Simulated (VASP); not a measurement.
# A VASP study of FeGe2 (PBEsol + U): structure first, properties next, part 3 of 13

Wanted: the relaxed cell of FeGe2 and its properties. The start is a computed cell from the Materials Project.

VASP 6.6.1, plane waves and PAW; the level of theory is named at each step.

Still holding for the runs below: A U on the itinerant d states of such a compound is hard to justify; it moves the bands at the Fermi level and favours large moments.

So far. Step 2 (Magnetic order: ferromagnetic): The run ends ferromagnetic with a largest moment of 2.88 μB, and the mesh shows no gap. Step 3 (Magnetic order: antiferromagnetic within the cell): The energy lies +52.0 meV an atom from the first pattern. The run ends antiferromagnetic with a largest moment of 2.70 μB, and the mesh shows no gap.

## (4) Magnetic order: antiferromagnetic, q = (0, 0, 1/2)

Level of this step: PBEsol, DFT+U (Fe d 5 eV), spin-polarised from an antiferromagnetic start; plane waves and PAW (Fe, Ge_d) (VASP).

System of this step: FeGe2. The structure is tetragonal, space group I4/mcm (No. 140). The conventional cell has a = 5.919 Å, b = 5.919 Å, c = 4.903 Å, α = 90.00°, β = 90.00°, γ = 90.00°. Nearest to Fe lie 2 Fe at 2.45 Å and 8 Ge at 2.55 Å. Nearest to Ge lie 4 Fe at 2.55 Å and 1 Ge at 2.59 Å. Nearest to Ge lie 4 Fe at 2.55 Å and 1 Ge at 2.59 Å. Farther neighbours are not listed.

Next, a pattern with opposite moments, which needs a doubled cell; q is given in the reciprocal vectors of the primitive cell.

The input, INCAR:

```
SYSTEM = FeGe2
PREC = Accurate
ENCUT = 410
EDIFF = 1E-06
NELM = 100
ISMEAR = 0
SIGMA = 0.05
LREAL = .FALSE.
ALGO = Normal
GGA = PS
NBANDS = 95
ISPIN = 2
MAGMOM = 3 -3 3 -3 0 0 0 0 0 0 0 0
LDAU = .TRUE.
LDAUTYPE = 2
LDAUL = 2 -1
LDAUU = 5 0
LDAUJ = 0 0
LDAUPRINT = 1
LASPH = .TRUE.
LMAXMIX = 4
LORBIT = 11
LWAVE = .FALSE.
LCHARG = .FALSE.
KPAR = 8
ISIF = 2
```

The input, POSCAR:

```
FeGe2
1.0
   -2.9595565636      2.9595565636      2.4514030100
    2.9595565636     -2.9595565636      2.4514030100
    5.9191131272      5.9191131272     -4.9028060200
Fe Ge
4 8
Direct
    0.7500000000      0.7500000000      0.0000000000
    0.7500000000      0.7500000000      0.5000000000
    0.2500000000      0.2500000000      0.0000000000
    0.2500000000      0.2500000000      0.5000000000
    0.1548926100      0.6548926100      0.4048926100
    0.1548926100      0.6548926100      0.9048926100
    0.3451073900      0.1548926100      0.2500000000
    0.3451073900      0.1548926100      0.7500000000
    0.6548926100      0.8451073900      0.2500000000
    0.6548926100      0.8451073900      0.7500000000
    0.8451073900      0.3451073900      0.0951073900
    0.8451073900      0.3451073900      0.5951073900
```

The input, KPOINTS:

```
Automatic mesh
0
Gamma
6 6 6
0 0 0
```

The projector-augmented-wave data sets are Fe and Ge_d (PBE family, release 64).

Command:

```
$ mpirun -np 8 vasp_std
```

What it wrote:

```text
[banner, memory and clock lines left out]
running    8 mpi-ranks, on    1 nodes
 distrk:  each k-point on    1 cores,    8 groups
 distr:  one band on    1 cores,    1 groups

 POSCAR found type information on POSCAR FeGe
 POSCAR found :  2 types and      12 ions
 [... a notice as in an earlier step ...]

 [... a notice as in an earlier step ...]

 LDA part: xc-table for (Slater+PW92), standard interpolation
 POSCAR, INCAR and KPOINTS ok, starting setup
 FFT: planning ... GRIDC
 FFT: planning ... GRID_SOFT
 FFT: planning ... GRID
 WAVECAR not read
 entering main loop
       N       E                     dE             d eps       ncg     rms          rms(c)
DAV:   1     0.168284553438E+04    0.16828E+04   -0.46937E+04 23322   0.372E+03
DAV:   2     0.342461785897E+03   -0.13404E+04   -0.12566E+04 19760   0.967E+02
DAV:   3    -0.222034835676E+02   -0.36467E+03   -0.33968E+03 19760   0.266E+02
DAV:   4    -0.626638988414E+02   -0.40460E+02   -0.38590E+02 22095   0.964E+01
DAV:   5    -0.642186499500E+02   -0.15548E+01   -0.15308E+01 22352   0.223E+01    0.286E+01
DAV:   6    -0.707942162184E+02   -0.65756E+01   -0.52478E+01 23673   0.718E+01    0.432E+01
DAV:   7    -0.596032936479E+02    0.11191E+02   -0.28732E+01 21507   0.542E+01    0.919E+00
DAV:   8    -0.601015703165E+02   -0.49828E+00   -0.35376E+00 24558   0.970E+00    0.623E+00
DAV:   9    -0.600922837976E+02    0.92865E-02   -0.74209E-01 24029   0.707E+00    0.200E+00
DAV:  10    -0.601492382260E+02   -0.56954E-01   -0.18027E-01 24396   0.273E+00    0.100E+00
DAV:  11    -0.601984300688E+02   -0.49192E-01   -0.58071E-02 24092   0.146E+00    0.709E-01
DAV:  12    -0.602597617556E+02   -0.61332E-01   -0.44658E-02 26248   0.187E+00    0.522E-01
DAV:  13    -0.602875776318E+02   -0.27816E-01   -0.38393E-02 23598   0.109E+00    0.381E-01
DAV:  14    -0.603042861921E+02   -0.16709E-01   -0.31981E-02 24285   0.809E-01    0.180E-01
DAV:  15    -0.603078295250E+02   -0.35433E-02   -0.10290E-02 22888   0.410E-01    0.180E-01
DAV:  16    -0.603085809581E+02   -0.75143E-03   -0.15190E-03 22760   0.165E-01    0.110E-01
DAV:  17    -0.603089839824E+02   -0.40302E-03   -0.76155E-04 24607   0.176E-01    0.403E-02
DAV:  18    -0.603090393121E+02   -0.55330E-04   -0.27496E-04 22075   0.116E-01    0.215E-02
DAV:  19    -0.603090494419E+02   -0.10130E-04   -0.21789E-05 21831   0.306E-02    0.110E-02
DAV:  20    -0.603090555348E+02   -0.60930E-05   -0.89025E-06 19708   0.248E-02    0.614E-03
DAV:  21    -0.603090578760E+02   -0.23412E-05   -0.61771E-06 18279   0.157E-02    0.407E-03
DAV:  22    -0.603090583952E+02   -0.51919E-06   -0.13993E-06 13917   0.669E-03
   1 F= -.60309058E+02 E0= -.60306663E+02  d E =-.479056E-02  mag=    -0.0000
```

Wall time 3.5 min (8 MPI ranks of Intel Xeon 6975P-C (Granite Rapids), shared host); peak memory 6.9 GiB; 24 min of CPU time.

Parts of OUTCAR (step 4):

```text
  LATTYP: Found a base centered orthorhombic cell.
 ALAT       =     4.9028060200
 B/A-ratio  =     1.7073671745
 C/A-ratio  =     1.7073671745

 Subroutine GETGRP returns: Found  8 space group operations
 (whereof  4 operations were pure point group operations)

The static configuration has the point symmetry C_2h.
 The point group associated with its full space group is D_2h.

 Found     52 irreducible k-points:

   k-points           NKPTS =     52   k-points in BZ     NKDIM =     52   number of bands    NBANDS=     95

   dimension x,y,z NGX =    32 NGY =   32 NGZ =   64
   dimension x,y,z NGXF=    64 NGYF=   64 NGZF=  128

   ENCUT  =  410.0 eV  30.13 Ry    5.49 a.u.   8.01  8.01 16.02*2*pi/ulx,y,z

   NELECT =     144.0000    total number of electrons

atom =   1  type =  1  l = 2

 onsite density matrix

spin component  1

  0.9122  0.0000 -0.0007  0.0000 -0.0000
  0.0000  0.9277 -0.0000 -0.0049 -0.0000
 -0.0007 -0.0000  0.9260  0.0000 -0.0000
  0.0000 -0.0049  0.0000  0.9277  0.0000
 -0.0000 -0.0000 -0.0000  0.0000  0.8885

spin component  2

  0.2151  0.0000 -0.0152 -0.0000 -0.0000
  0.0000  0.1751  0.0000 -0.0083 -0.0000
 -0.0152  0.0000  0.6142 -0.0000 -0.0000
 -0.0000 -0.0083 -0.0000  0.1751  0.0000
 -0.0000 -0.0000 -0.0000  0.0000  0.6983

 occupancies and eigenvectors

  o =  0.1668  v =  0.0000  0.0000  0.0000  0.0000  0.0000 -0.0000  0.7071  0.0000  0.7071  0.0000      0.0000  0.0000  0.0000  0.0000  0.0000  0.0000  0.0000  0.0000  0.0000  0.0000
  o =  0.1833  v =  0.0000  0.0000  0.0000  0.0000  0.0000 -0.0000  0.7071  0.0000 -0.7071  0.0000      0.0000  0.0000  0.0000  0.0000  0.0000  0.0000  0.0000  0.0000  0.0000  0.0000
  o =  0.2145  v =  0.0000  0.0000  0.0000  0.0000  0.0000 -0.9993 -0.0000 -0.0379  0.0000  0.0000      0.0000  0.0000  0.0000  0.0000  0.0000  0.0000  0.0000  0.0000  0.0000  0.0000
  o =  0.6148  v =  0.0000  0.0000  0.0000  0.0000  0.0000 -0.0379 -0.0000  0.9993  0.0000 -0.0000      0.0000  0.0000  0.0000  0.0000  0.0000  0.0000  0.0000  0.0000  0.0000  0.0000
  o =  0.6983  v =  0.0000  0.0000  0.0000  0.0000  0.0000  0.0000 -0.0000  0.0000  0.0000  1.0000      0.0000  0.0000  0.0000  0.0000  0.0000  0.0000  0.0000  0.0000  0.0000  0.0000
  o =  0.8885  v = -0.0000 -0.0000 -0.0000  0.0000 -1.0000  0.0000  0.0000  0.0000  0.0000  0.0000      0.0000  0.0000  0.0000  0.0000  0.0000  0.0000  0.0000  0.0000  0.0000  0.0000
  o =  0.9122  v =  0.9987  0.0000  0.0518  0.0000 -0.0000  0.0000  0.0000  0.0000  0.0000  0.0000      0.0000  0.0000  0.0000  0.0000  0.0000  0.0000  0.0000  0.0000  0.0000  0.0000
  o =  0.9228  v =  0.0000 -0.7071 -0.0000 -0.7071 -0.0000  0.0000  0.0000  0.0000  0.0000  0.0000      0.0000  0.0000  0.0000  0.0000  0.0000  0.0000  0.0000  0.0000  0.0000  0.0000
  o =  0.9260  v = -0.0518 -0.0000  0.9987 -0.0000 -0.0000  0.0000  0.0000  0.0000  0.0000  0.0000      0.0000  0.0000  0.0000  0.0000  0.0000  0.0000  0.0000  0.0000  0.0000  0.0000
  o =  0.9326  v = -0.0000 -0.7071  0.0000  0.7071  0.0000  0.0000  0.0000  0.0000  0.0000  0.0000      0.0000  0.0000  0.0000  0.0000  0.0000  0.0000  0.0000  0.0000  0.0000  0.0000

atom =   2  type =  1  l = 2

 onsite density matrix

spin component  1

  0.2151  0.0000 -0.0152  0.0000  0.0000
  0.0000  0.1751  0.0000 -0.0083  0.0000
 -0.0152  0.0000  0.6142 -0.0000  0.0000
  0.0000 -0.0083 -0.0000  0.1751  0.0000
  0.0000  0.0000  0.0000  0.0000  0.6983

spin component  2

  0.9122 -0.0000 -0.0007 -0.0000 -0.0000
 -0.0000  0.9277 -0.0000 -0.0049  0.0000
 -0.0007 -0.0000  0.9260  0.0000  0.0000
 -0.0000 -0.0049  0.0000  0.9277  0.0000
 -0.0000  0.0000  0.0000  0.0000  0.8885

 occupancies and eigenvectors

  o =  0.1668  v =  0.0000  0.7071  0.0000  0.7071  0.0000  0.0000  0.0000  0.0000  0.0000  0.0000      0.0000  0.0000  0.0000  0.0000  0.0000  0.0000  0.0000  0.0000  0.0000  0.0000
  o =  0.1833  v = -0.0000 -0.7071 -0.0000  0.7071 -0.0000  0.0000  0.0000  0.0000  0.0000  0.0000      0.0000  0.0000  0.0000  0.0000  0.0000  0.0000  0.0000  0.0000  0.0000  0.0000
  o =  0.2145  v = -0.9993  0.0000 -0.0379 -0.0000 -0.0000  0.0000  0.0000  0.0000  0.0000  0.0000      0.0000  0.0000  0.0000  0.0000  0.0000  0.0000  0.0000  0.0000  0.0000  0.0000
  o =  0.6148  v = -0.0379 -0.0000  0.9993  0.0000  0.0000  0.0000  0.0000  0.0000  0.0000  0.0000      0.0000  0.0000  0.0000  0.0000  0.0000  0.0000  0.0000  0.0000  0.0000  0.0000
  o =  0.6983  v =  0.0000  0.0000  0.0000  0.0000 -1.0000  0.0000  0.0000  0.0000  0.0000  0.0000      0.0000  0.0000  0.0000  0.0000  0.0000  0.0000  0.0000  0.0000  0.0000  0.0000
  o =  0.8885  v =  0.0000  0.0000  0.0000  0.0000  0.0000 -0.0000  0.0000 -0.0000  0.0000  1.0000      0.0000  0.0000  0.0000  0.0000  0.0000  0.0000  0.0000  0.0000  0.0000  0.0000
  o =  0.9122  v =  0.0000  0.0000  0.0000  0.0000  0.0000 -0.9987  0.0000 -0.0518 -0.0000 -0.0000      0.0000  0.0000  0.0000  0.0000  0.0000  0.0000  0.0000  0.0000  0.0000  0.0000
  o =  0.9228  v =  0.0000  0.0000  0.0000  0.0000  0.0000 -0.0000 -0.7071  0.0000 -0.7071  0.0000      0.0000  0.0000  0.0000  0.0000  0.0000  0.0000  0.0000  0.0000  0.0000  0.0000
  o =  0.9260  v =  0.0000  0.0000  0.0000  0.0000  0.0000  0.0518 -0.0000 -0.9987 -0.0000 -0.0000      0.0000  0.0000  0.0000  0.0000  0.0000  0.0000  0.0000  0.0000  0.0000  0.0000
[...]
o =  0.8885  v =  0.0000  0.0000  0.0000  0.0000  0.0000 -0.0000 -0.0000  0.0000 -0.0000  1.0000      0.0000  0.0000  0.0000  0.0000  0.0000  0.0000  0.0000  0.0000  0.0000  0.0000
  o =  0.9122  v =  0.0000  0.0000  0.0000  0.0000  0.0000 -0.9987 -0.0000 -0.0518  0.0000  0.0000      0.0000  0.0000  0.0000  0.0000  0.0000  0.0000  0.0000  0.0000  0.0000  0.0000
  o =  0.9228  v =  0.0000  0.0000  0.0000  0.0000  0.0000  0.0000 -0.7071 -0.0000 -0.7071 -0.0000      0.0000  0.0000  0.0000  0.0000  0.0000  0.0000  0.0000  0.0000  0.0000  0.0000
  o =  0.9260  v =  0.0000  0.0000  0.0000  0.0000  0.0000 -0.0518 -0.0000  0.9987 -0.0000 -0.0000      0.0000  0.0000  0.0000  0.0000  0.0000  0.0000  0.0000  0.0000  0.0000  0.0000
  o =  0.9326  v =  0.0000  0.0000  0.0000  0.0000  0.0000 -0.0000 -0.7071  0.0000  0.7071  0.0000      0.0000  0.0000  0.0000  0.0000  0.0000  0.0000  0.0000  0.0000  0.0000  0.0000

 E-fermi :   8.0604

 spin component 1
 k-point     1 :       0.0000    0.0000    0.0000
  band No.  band energies     occupation
    ...
     69       5.6648      1.00000
     70       5.7286      1.00000
     71       5.7683      1.00000
     72       5.9261      1.00000
     73       7.9521      0.99891
     74       8.0714      0.37821
     75       8.2504      0.00000
     76       8.6081      0.00000
     77       8.9749      0.00000
     78       9.0100      0.00000
    ...

 k-point     2 :       0.1667   -0.0000    0.0000
  band No.  band energies     occupation
    ...
     69       6.1698      1.00000
     70       6.2845      1.00000
     71       6.5646      1.00000
     72       6.7848      1.00000
     73       7.9093      0.99999
     74       8.3864      0.00000
     75       8.7573      0.00000
     76       8.7985      0.00000
     77       8.9205      0.00000
     78       9.3111      0.00000
    ...

 k-point     3 :       0.3333   -0.0000    0.0000
  band No.  band energies     occupation
    ...
     68       6.6310      1.00000
     69       6.8091      1.00000
     70       7.2234      1.00000
     71       7.3231      1.00000
     72       7.8127      1.00000
     73       8.0936      0.17389
     74       8.6154      0.00000
     75       9.2061      0.00000
     76       9.4777      0.00000
     77       9.7256      0.00000
    ...

 k-point     4 :       0.5000   -0.0000    0.0000
  band No.  band energies     occupation
    ...
     68       6.8110      1.00000
     69       7.3346      1.00000
     70       7.3346      1.00000
     71       7.8901      1.00000
     72       7.8901      1.00000
     73       9.0058      0.00000
     74       9.0059      0.00000
     75       9.4579      0.00000
     76       9.4579      0.00000
     77      10.0231      0.00000
    ...

  Total        5.5653317      5.5653317      5.6623356     -0.9785061      0.0000000      0.0000000
  in kB       51.9091175     51.9091175     52.8138954     -9.1267491      0.0000000      0.0000000
  external PRESSURE =      52.2107102 kB  Pullay stress =       0.0000000 kB

  energy-cutoff  :      410.00
  volume of cell :      171.77
      direct lattice vectors                 reciprocal lattice vectors
    -2.959556564  2.959556564  2.451403010     0.000000000  0.168944228  0.203964831
     2.959556564 -2.959556564  2.451403010     0.168944228  0.000000000  0.203964831
     5.919113127  5.919113127 -4.902806020     0.084472114  0.084472114  0.000000000

 POSITION                                       TOTAL-FORCE (eV/Angst)
 -----------------------------------------------------------------------------------
      0.00000      0.00000      3.67710        -0.000000     -0.000000     -0.000000
      2.95956      2.95956      1.22570        -0.000000     -0.000000     -0.000000
      0.00000      0.00000      1.22570        -0.000000     -0.000000     -0.000000
      2.95956      2.95956     -1.22570        -0.000000     -0.000000     -0.000000
      3.87638      0.91683      0.00000         0.045141      0.045141      0.000000
      6.83594      3.87638     -2.45140         0.045141      0.045141      0.000000
      0.91683      2.04273      0.00000        -0.092838      0.092838     -0.000000
      3.87638      5.00229     -2.45140        -0.092838      0.092838     -0.000000
      2.04273      0.91683      2.45140         0.092838     -0.092838     -0.000000
      5.00229      3.87638      0.00000         0.092838     -0.092838     -0.000000
     -0.91683      2.04273      2.45140        -0.045141     -0.045141     -0.000000
      2.04273      5.00229     -0.00000        -0.045141     -0.045141     -0.000000
 -----------------------------------------------------------------------------------
    total drift:                               -0.000000     -0.000000      0.000000

  FREE ENERGIE OF THE ION-ELECTRON SYSTEM (eV)
  ---------------------------------------------------
  free  energy   TOTEN  =       -60.3090583952 eV

  energy  without entropy=      -60.3042678335  energy(sigma->0) =      -60.30666311

 total charge
# of ion       s       p       d       tot
------------------------------------------
    1        0.427   0.546   6.428   7.401
    2        0.427   0.546   6.428   7.401
    3        0.427   0.546   6.428   7.401
    4        0.427   0.546   6.428   7.401
    5        1.181   1.121  10.059  12.362
    6        1.181   1.121  10.059  12.362
    7        1.177   1.118  10.061  12.356
    8        1.177   1.118  10.061  12.356
    9        1.177   1.118  10.061  12.356
   10        1.177   1.118  10.061  12.356
   11        1.181   1.121  10.059  12.362
   12        1.181   1.121  10.059  12.362
--------------------------------------------------
tot         11.141  11.142 106.189 128.473

 magnetization (x)
# of ion       s       p       d       tot
------------------------------------------
    1        0.011   0.016   2.702   2.729
    2       -0.011  -0.016  -2.702  -2.729
    3        0.011   0.016   2.702   2.729
    4       -0.011  -0.016  -2.702  -2.729
    5       -0.007   0.097   0.001   0.092
    6        0.007  -0.097  -0.001  -0.092
    7        0.000   0.000   0.000   0.000
    8        0.000   0.000   0.000   0.000
    9        0.000   0.000   0.000   0.000
   10        0.000   0.000   0.000   0.000
   11        0.007  -0.097  -0.001  -0.092
   12       -0.007   0.097   0.001   0.092
--------------------------------------------------
tot          0.000   0.000   0.000   0.000

[... 6 further parts left out ...]
```

At this level the cell is under a pressure of 5.2 GPa, so at these settings it is away from equilibrium.

Numbers from this step:

- SCF cycles: 22
- electrons: 144
- bands: 95
- irreducible k-points: 52
- symmetry operations: 8
- free energy (TOTEN): -60.3091 eV
- energy at zero smearing: -60.3067 eV
- Fermi energy: 8.060 eV
- pressure: 5.221 GPa

Spin moment in the PAW sphere by atom:

| atom | spin moment in the PAW sphere (μB) |
| --- | --- |
| Fe1 | 2.73 |
| Fe2 | -2.73 |
| Fe3 | 2.73 |
| Fe4 | -2.73 |
| Ge5 | 0.09 |
| Ge6 | -0.09 |
| Ge7 | 0.00 |
| Ge8 | 0.00 |
| Ge9 | 0.00 |
| Ge10 | 0.00 |
| Ge11 | -0.09 |
| Ge12 | 0.09 |

Force by atom:

| atom | x (eV/Å) | y (eV/Å) | z (eV/Å) | size |
| --- | --- | --- | --- | --- |
| Fe1 | 0.000 | 0.000 | 0.000 | 0.000 |
| Fe2 | 0.000 | 0.000 | 0.000 | 0.000 |
| Fe3 | 0.000 | 0.000 | 0.000 | 0.000 |
| Fe4 | 0.000 | 0.000 | 0.000 | 0.000 |
| Ge5 | 0.045 | 0.045 | 0.000 | 0.064 |
| Ge6 | 0.045 | 0.045 | 0.000 | 0.064 |
| Ge7 | -0.093 | 0.093 | 0.000 | 0.131 |
| Ge8 | -0.093 | 0.093 | 0.000 | 0.131 |
| Ge9 | 0.093 | -0.093 | 0.000 | 0.131 |
| Ge10 | 0.093 | -0.093 | 0.000 | 0.131 |
| Ge11 | -0.045 | -0.045 | 0.000 | 0.064 |
| Ge12 | -0.045 | -0.045 | 0.000 | 0.064 |

The energy lies -40.6 meV an atom from the first pattern. The run ends antiferromagnetic with a largest moment of 2.73 μB, and the mesh shows no gap.

(Continued in part 4 of 13.)

[Lines on the potential files, build, host, timing and source positions are cut from VASP's logs without a mark.]

[Logs are printed without paths, hosts, clocks, repeated set-up lines and the standing remarks that a program may print on its own settings, such as how far it seeks lower states.]

[Hosts, paths, dates, database ids (printed as entryN), source tags and the programs' standing remarks are cut or masked in the printed files.]

[A measured line is paired with the nearest computed mode of its activity, which favours agreement.]

[In band tables of VASP the shares of atoms and orbitals are scaled to a sum of 1 inside the atoms' spheres.]
